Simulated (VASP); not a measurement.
These are revPBE GGA, VASP's PBE PAW potentials (set 64) (plane waves; VASP) values and carry that method's errors.

A VASP calculation is set up with these files.

INCAR:
```
ALGO=Normal
PREC=Accurate
LWAVE=F
NELM=100
ENCUT=520
NEDOS=601
LORBIT=11
ISMEAR=-5   ! tetrahedra, Bloechl
GGA=RE
SYSTEM=TlBr
LASPH=T
LMAXMIX=4   ! l cut-off of mixed one-centre charges
LREAL=F   ! projection in real space or not
LCHARG=T
EDIFF=1E-7   ! SCF stop (eV)
ISIF=2
```

### KPOINTS
```
kpoints
0
G
 7 7 7
0 0 0
```

### POSCAR
```
TlBr
1
    4.1595990773     0.0000000000     0.0000000000
    0.0000000000     4.1595990773     0.0000000000
    0.0000000000     0.0000000000     4.1595990773
Tl Br
1 1
Direct
  0.0000000000   0.0000000000   0.0000000000
  0.5000000000   0.5000000000   0.5000000000
```

POTCAR, in this order: Tl_d Br (PBE.64 set). Program: vasp_std.

What VASP printed:

OSZICAR:
```
       N       E                     dE             d eps       ncg     rms          rms(c)
DAV:   1     0.974292423330E+02    0.97429E+02   -0.96807E+03   584   0.122E+03
DAV:   2    -0.103674159236E+01   -0.98466E+02   -0.96049E+02   680   0.237E+02
DAV:   3    -0.540643778842E+01   -0.43697E+01   -0.43604E+01   620   0.444E+01
DAV:   4    -0.543184763491E+01   -0.25410E-01   -0.25407E-01   668   0.417E+00
DAV:   5    -0.543208671011E+01   -0.23908E-03   -0.23907E-03   650   0.405E-01    0.239E+00
DAV:   6    -0.509183168894E+01    0.34026E+00   -0.57303E-01   626   0.388E+00    0.143E+00
DAV:   7    -0.505317732742E+01    0.38654E-01   -0.22696E-01   590   0.217E+00    0.819E-01
DAV:   8    -0.505739056259E+01   -0.42132E-02   -0.30845E-02   590   0.124E+00    0.159E-01
DAV:   9    -0.505720239463E+01    0.18817E-03   -0.33632E-03   656   0.310E-01    0.111E-01
DAV:  10    -0.505763446621E+01   -0.43207E-03   -0.10240E-03   578   0.175E-01    0.358E-02
DAV:  11    -0.505763511806E+01   -0.65186E-06   -0.10156E-04   656   0.718E-02    0.863E-03
DAV:  12    -0.505763858129E+01   -0.34632E-05   -0.84268E-06   620   0.200E-02    0.328E-03
DAV:  13    -0.505763918160E+01   -0.60031E-06   -0.87613E-07   614   0.630E-03    0.145E-03
DAV:  14    -0.505763932801E+01   -0.14641E-06   -0.71269E-08   576   0.188E-03    0.428E-04
DAV:  15    -0.505763933498E+01   -0.69772E-08   -0.77069E-09   310   0.645E-04
   1 F= -.50576393E+01 E0= -.50576393E+01  d E =0.000000E+00
```

File OUTCAR:
```
------------------------ aborting loop because EDIFF is reached ----------------------------------------
  FORCE on cell =-STRESS in cart. coord.  units (eV):
  Direction    XX          YY          ZZ          XY          YZ          ZX
  --------------------------------------------------------------------------------------
  Total       -0.0158167     -0.0158167     -0.0158167     -0.0000000     -0.0000000     -0.0000000
  in kB       -0.3521053     -0.3521053     -0.3521053     -0.0000000     -0.0000000     -0.0000000
  external PRESSURE =      -0.3521053 kB  Pullay stress =       0.0000000 kB
  volume of cell :       71.97
      direct lattice vectors                 reciprocal lattice vectors
     4.159599077  0.000000000  0.000000000     0.240407785  0.000000000  0.000000000
     0.000000000  4.159599077  0.000000000     0.000000000  0.240407785  0.000000000
     0.000000000  0.000000000  4.159599077     0.000000000  0.000000000  0.240407785
  FREE ENERGIE OF THE ION-ELECTRON SYSTEM (eV)
  ---------------------------------------------------
  free  energy   TOTEN  =        -5.0576393350 eV

  energy  without entropy=       -5.0576393350  energy(sigma->0) =       -5.05763933

 total charge

# of ion       s       p       d       tot
------------------------------------------
    1        1.320   0.100   9.670  11.091
    2        1.613   3.239   0.004   4.855
--------------------------------------------------
tot          2.933   3.339   9.674  15.946
```
(Selected blocks of OUTCAR.)

The compound is TlBr in the CsCl type structure. It was relaxed first, which changed the volume by +13 %.
